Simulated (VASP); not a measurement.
VASP runs on TiAl (L1_0) share one base input (PBE GGA, plane waves, VASP's PBE PAW potentials (set 64)) and change the settings named in each case.

File KPOINTS:
```
kpoints
0
Gamma
  10 10 7
```

### INCAR
```
ALGO  =  Normal
EDIFF  =  1E-7
ENCUT  =  550
GGA  =  PE
ISIF  =  2
ISMEAR  =  1
LASPH  =  .True.
LCHARG  =  .False.
LMAXMIX  =  4
LREAL  =  .False.
LWAVE  =  .False.
NELM  =  100
PREC  =  Accurate
SIGMA  =  0.1
SYSTEM  =  TiAl
```

POSCAR:
```
TiAl
1
    2.8300000000     0.0000000000     0.0000000000
    0.0000000000     2.8300000000     0.0000000000
    0.0000000000     0.0000000000     4.0700000000
Ti Al
1 1
Direct
  0.0000000000   0.0000000000   0.0000000000
  0.5000000000   0.5000000000   0.5000000000
```

POTCAR, in this order: Ti_sv Al (PBE.64 set). Program: vasp_std.

| change | E (eV/atom) | P (GPa) | electronic steps |
|---|---|---|---|
| base run | -6.1946 | -0.45 | 15 |
| NBANDS = 9, NEDOS = 601 | -6.1944 | -0.44 | 15 |
| NBANDS = 10, NEDOS = 601 | -6.1946 | -0.45 | 15 |
| NBANDS = 12, NEDOS = 601 | -6.1946 | -0.45 | 15 |
| NBANDS = 16, NEDOS = 601 | -6.1946 | -0.45 | 15 |
| NBANDS = 24, NEDOS = 601 | -6.1946 | -0.45 | 15 |
| NBANDS = 40, NEDOS = 601 | -6.1946 | -0.45 | 15 |
| NBANDS = 72, NEDOS = 601 | -6.1946 | -0.45 | 14 |
| NBANDS = 136, NEDOS = 601 | -6.1946 | -0.45 | 15 |

The compound is TiAl in the L1_0 structure. The cell was not relaxed at this level. The electron count is odd and the run is not spin-polarised, which forces a metal.
